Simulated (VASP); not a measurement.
Method: PBE GGA with D3 dispersion (Becke-Johnson damping), VASP's PBE PAW potentials (set 64) (plane waves; VASP).

VASP ran on this input.

**POSCAR**
```
Yb
1
    0.0000000000     2.6155184952     2.6155184952
    2.6155184952     0.0000000000     2.6155184952
    2.6155184952     2.6155184952     0.0000000000
Yb
1
Direct
  0.0000000000   0.0000000000   0.0000000000
```

INCAR:
```
SYSTEM=Yb
PREC=Accurate; ENCUT=520; LREAL=.FALSE.
LASPH=.TRUE.
EDIFF=1E-7; NELM=100; ALGO=Normal
LMAXMIX=6
ISMEAR=0; SIGMA=0.05
GGA=PE; IVDW=12
ISIF=2
LWAVE=.FALSE.; LCHARG=.FALSE.
```

### KPOINTS
```
Automatic mesh
0
Gamma
9 9 9
0 0 0
```

POTCAR, in this order: Yb_2 (PBE.64 set). Program: vasp_std.

What VASP printed:

**OSZICAR**
```
       N       E                     dE             d eps       ncg     rms          rms(c)
DAV:   1     0.294511037651E+01    0.29451E+01   -0.45132E+03   576   0.889E+02
DAV:   2    -0.140266996501E+01   -0.43478E+01   -0.42868E+01   728   0.509E+01
DAV:   3    -0.142234817018E+01   -0.19678E-01   -0.19678E-01   752   0.400E+00
DAV:   4    -0.142237380786E+01   -0.25638E-04   -0.25638E-04   736   0.126E-01
DAV:   5    -0.142237388519E+01   -0.77326E-07   -0.77305E-07   776   0.425E-03    0.873E+00
DAV:   6    -0.143149998062E+01   -0.91261E-02   -0.10163E-03   696   0.293E-01    0.523E+00
DAV:   7    -0.143699798904E+01   -0.54980E-02   -0.21555E-03   680   0.450E-01    0.434E-02
DAV:   8    -0.143699474654E+01    0.32425E-05   -0.34899E-05   624   0.594E-02    0.167E-02
DAV:   9    -0.143699526694E+01   -0.52040E-06   -0.62560E-06   752   0.246E-02    0.282E-03
DAV:  10    -0.143699467699E+01    0.58995E-06   -0.13970E-06   592   0.954E-03    0.271E-03
DAV:  11    -0.143699474443E+01   -0.67441E-07   -0.77820E-08   416   0.249E-03
   1 F= -.17440671E+01 E0= -.17440625E+01  d E =-.927677E-05
```

**OUTCAR**
```
------------------------ aborting loop because EDIFF is reached ----------------------------------------
 Edisp (eV)   -0.30707
  FORCE on cell =-STRESS in cart. coord.  units (eV):
  Direction    XX          YY          ZZ          XY          YZ          ZX
  --------------------------------------------------------------------------------------
  Total       0.18435     0.18435     0.18435    -0.00000    -0.00000     0.00000
  in kB       8.25356     8.25356     8.25356    -0.00000    -0.00000     0.00000
  external pressure =        8.25 kB  Pullay stress =        0.00 kB
  volume of cell :       35.79
      direct lattice vectors                 reciprocal lattice vectors
     0.000000000  2.615518495  2.615518495    -0.191166685  0.191166685  0.191166685
     2.615518495  0.000000000  2.615518495     0.191166685 -0.191166685  0.191166685
     2.615518495  2.615518495  0.000000000     0.191166685  0.191166685 -0.191166685
 POSITION                                       TOTAL-FORCE (eV/Angst)
 -----------------------------------------------------------------------------------
      0.00000      0.00000      0.00000         0.000000     -0.000000     -0.000000
 -----------------------------------------------------------------------------------
    total drift:                               -0.000000     -0.000000     -0.000000
  FREE ENERGIE OF THE ION-ELECTRON SYSTEM (eV)
  ---------------------------------------------------
  free  energy   TOTEN  =        -1.7440671229 eV

  energy  without entropy=       -1.7440578461  energy(sigma->0) =       -1.74406248
```
(Selected blocks of OUTCAR.)

The 4f electrons are frozen in the core of the lanthanide potential, so the 4f levels are missing from the bands. In divalent Yb this shell is full and carries no moment.

The compound is Yb in the fcc structure. This cell is one point of a volume scan, at 0.97 of the reference volume.
